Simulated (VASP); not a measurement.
All values below come from PBE GGA with D4 dispersion, VASP's PBE PAW potentials (set 64) (plane waves; VASP).

A VASP calculation is set up with these files.

**INCAR**
```
IVDW = 13   ! D4
NELM = 100   ! most electronic steps
LCHARG = .FALSE.
NSW = 60   ! most ionic steps
PREC = Accurate
GGA = PE   ! PBE
SIGMA = 0.1
LREAL = .FALSE.
ISMEAR = 1   ! Methfessel-Paxton
ENCUT = 520
SYSTEM = VN
ALGO = Normal   ! blocked Davidson
LMAXMIX = 4
EDIFF = 1E-6
LWAVE = .FALSE.
EDIFFG = -0.01   ! ionic stop
ISIF = 3
LASPH = .TRUE.
IBRION = 2   ! conjugate gradients
```

**KPOINTS**
```
Regular mesh
0
gamma
 14 14 14
0 0 0
```

**POSCAR**
```
VN
1
    0.0000000000     2.0424289067     2.0424289067
    2.0424289067     0.0000000000     2.0424289067
    2.0424289067     2.0424289067     0.0000000000
V N
1 1
Direct
  1.0000000000   0.0000000000   1.0000000000
  0.5000000000   0.5000000000   0.5000000000
```

POTCAR, in this order: V_sv N (PBE.64 set). Program: vasp_std.

The resulting files:

### OSZICAR
```
       N       E                     dE             d eps       ncg     rms          rms(c)
DAV:   1     0.149406121114E+03    0.14941E+03   -0.10084E+04  2704   0.157E+03
DAV:   2    -0.170319203069E+02   -0.16644E+03   -0.16110E+03  2907   0.428E+02
DAV:   3    -0.245098088311E+02   -0.74779E+01   -0.73741E+01  2939   0.934E+01
DAV:   4    -0.246159335659E+02   -0.10612E+00   -0.10596E+00  3109   0.107E+01
DAV:   5    -0.246171032906E+02   -0.11697E-02   -0.11692E-02  3004   0.104E+00    0.315E+01
DAV:   6    -0.203565073127E+02    0.42606E+01   -0.31777E+01  3408   0.734E+01    0.960E+00
DAV:   7    -0.194273352740E+02    0.92917E+00   -0.78391E+00  3140   0.362E+01    0.102E+01
DAV:   8    -0.193153289365E+02    0.11201E+00   -0.83982E-01  2916   0.140E+01    0.146E+00
DAV:   9    -0.192870805474E+02    0.28248E-01   -0.77653E-02  3096   0.426E+00    0.307E-01
DAV:  10    -0.192866285492E+02    0.45200E-03   -0.53702E-03  2834   0.915E-01    0.302E-01
DAV:  11    -0.192864211161E+02    0.20743E-03   -0.11298E-03  2759   0.463E-01    0.976E-02
DAV:  12    -0.192864312446E+02   -0.10128E-04   -0.27251E-04  2744   0.219E-01    0.864E-02
DAV:  13    -0.192864131958E+02    0.18049E-04   -0.64392E-05  2744   0.105E-01    0.636E-03
DAV:  14    -0.192864131848E+02    0.10976E-07   -0.62423E-07  1627   0.107E-02
   1 F= -.20049330E+02 E0= -.20049404E+02  d E =-.200493E+02
```

### OUTCAR
```
------------------------ aborting loop because EDIFF is reached ----------------------------------------
  Edisp (eV):   -0.76292
  FORCE on cell =-STRESS in cart. coord.  units (eV):
  Direction    XX          YY          ZZ          XY          YZ          ZX
  --------------------------------------------------------------------------------------
  Total      -0.01167    -0.01167    -0.01167    -0.00000    -0.00000     0.00000
  in kB      -1.09751    -1.09751    -1.09751    -0.00000    -0.00000     0.00000
  external pressure =       -1.10 kB  Pullay stress =        0.00 kB
  volume of cell :       17.04
      direct lattice vectors                 reciprocal lattice vectors
     0.000000000  2.042428907  2.042428907    -0.244806563  0.244806563  0.244806563
     2.042428907  0.000000000  2.042428907     0.244806563 -0.244806563  0.244806563
     2.042428907  2.042428907  0.000000000     0.244806563  0.244806563 -0.244806563
  FREE ENERGIE OF THE ION-ELECTRON SYSTEM (eV)
  ---------------------------------------------------
  free  energy   TOTEN  =       -20.0493299060 eV

  energy  without entropy=      -20.0495522574  energy(sigma->0) =      -20.04940402

 reached required accuracy - stopping structural energy minimisation
```
(Selected blocks of OUTCAR.)

The compound is VN in the rock salt structure, which distorts at low temperature. It was relaxed first. The start is the result of an earlier pass. The run is not spin-polarised, so no magnetic state was tried. VASP warned that the highest band is occupied, so more bands are needed.
